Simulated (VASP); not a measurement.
Given:

```
Cd
1.0
    5.91455     0.00000     0.00000
    0.00000     3.00484     0.00000
    0.00000     0.00000    30.73865
Cd
12
Direct
  0.25000   0.50000   0.28081
  0.75000   0.00000   0.28007
  0.25000   0.00000   0.37015
  0.75000   0.50000   0.37009
  0.25000   0.50000   0.45688
  0.75000   0.00000   0.45743
  0.25000   0.00000   0.54257
  0.75000   0.50000   0.54312
  0.25000   0.50000   0.62991
  0.75000   0.00000   0.62985
  0.25000   0.00000   0.71993
  0.75000   0.50000   0.71919
```

Calculation: PBE GGA, VASP's PBE PAW potentials (set 64) (plane waves; VASP). Numerical set-up: PREC = Normal, 400 eV cut-off, 5×9×1 Γ-centred mesh, first-order Methfessel-Paxton smearing of 0.10 eV, potentials Cd.

Problem. Predict the energy per atom (σ→0), band gap (on the k-mesh) with the smallest direct gap where there is one.

Solution. 
| Property | Result |
|---|---|
| band gap (on the k-mesh) | none (metal, semimetal or under 0.01 eV) |
| energy per atom (σ→0) | -0.686 eV/atom |

The cell is a thin slab with vacuum, built from Cd (hcp): (100) face.
